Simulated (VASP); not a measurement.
A convergence study with VASP on TiC (rock salt): a few settings are varied, all else stays as given below, so the limit is that of these other settings. The cell's lengths are 1 % over those of the tabulated start and one atom is moved, so it is off equilibrium.

```xyz
2
Lattice="0.0000 2.1867 2.1867 2.1867 0.0000 2.1867 2.1867 2.1867 0.0000" Properties=species:S:1:pos:R:3 pbc="T T T"
Ti     0.0000     0.0000     0.0000
C      2.2473     2.1867     2.1867
```

The numbers are results of PBEsol GGA, VASP's PBE PAW potentials (set 64) (plane waves; VASP), not measurements. The last row used: ADDGRID = .TRUE., 600 eV cut-off, 16×16×16 Γ-centred mesh, first-order Methfessel-Paxton smearing of 0.10 eV, potentials Ti_sv C.

| setting | E (eV/atom) | pressure (GPa) | largest force (eV/Å) | plane waves |
|---|---|---|---|---|
| ADDGRID = unset, ENCUT = 300, PREC = Low | -9.8734 | -20.46 | 0.478 | 262 |
| ADDGRID = unset, ENCUT = 300, PREC = Normal | -9.8734 | -20.47 | 0.477 | 262 |
| ADDGRID = .TRUE., ENCUT = 300, PREC = Normal | -9.8733 | -20.47 | 0.477 | 262 |
| ADDGRID = .TRUE., ENCUT = 300, PREC = Accurate | -9.8729 | -20.47 | 0.477 | 262 |
| ADDGRID = unset, ENCUT = 400, PREC = Low | -9.8696 | -14.12 | 0.488 | 392 |
| ADDGRID = unset, ENCUT = 400, PREC = Normal | -9.8695 | -14.14 | 0.488 | 392 |
| ADDGRID = .TRUE., ENCUT = 400, PREC = Normal | -9.8695 | -14.14 | 0.488 | 392 |
| ADDGRID = .TRUE., ENCUT = 400, PREC = Accurate | -9.8694 | -14.15 | 0.488 | 392 |
| ADDGRID = unset, ENCUT = 500, PREC = Low | ___ | ___ | 0.487 | 544 |
| ADDGRID = unset, ENCUT = 500, PREC = Normal | -9.8700 | -12.60 | 0.486 | 544 |
| ADDGRID = .TRUE., ENCUT = 500, PREC = Normal | -9.8700 | -12.60 | 0.486 | 544 |
| ADDGRID = .TRUE., ENCUT = 500, PREC = Accurate | -9.8700 | -12.60 | 0.486 | 544 |
| ADDGRID = unset, ENCUT = 600, PREC = Low | ___ | ___ | 0.487 | 725 |
| ADDGRID = unset, ENCUT = 600, PREC = Normal | -9.8702 | -12.67 | 0.486 | 725 |
| ADDGRID = .TRUE., ENCUT = 600, PREC = Normal | -9.8702 | -12.67 | 0.486 | 725 |
| ADDGRID = .TRUE., ENCUT = 600, PREC = Accurate | -9.8702 | -12.67 | 0.486 | 725 |

**Question.** What belongs in the gaps?

**Answer.** 
- ADDGRID = unset, ENCUT = 600, PREC = Low, E (eV/atom): -9.8703
- ADDGRID = unset, ENCUT = 600, PREC = Low, pressure (GPa): -12.66
- ADDGRID = unset, ENCUT = 500, PREC = Low, E (eV/atom): -9.8701
- ADDGRID = unset, ENCUT = 500, PREC = Low, pressure (GPa): -12.59

Left out are rungs that failed or repeat a setting and relaxations that didn't move; long series are thinned to 24 rows.

The compound is TiC in the rock salt structure. The cell was not relaxed at this level, it is distorted from the ideal structure.
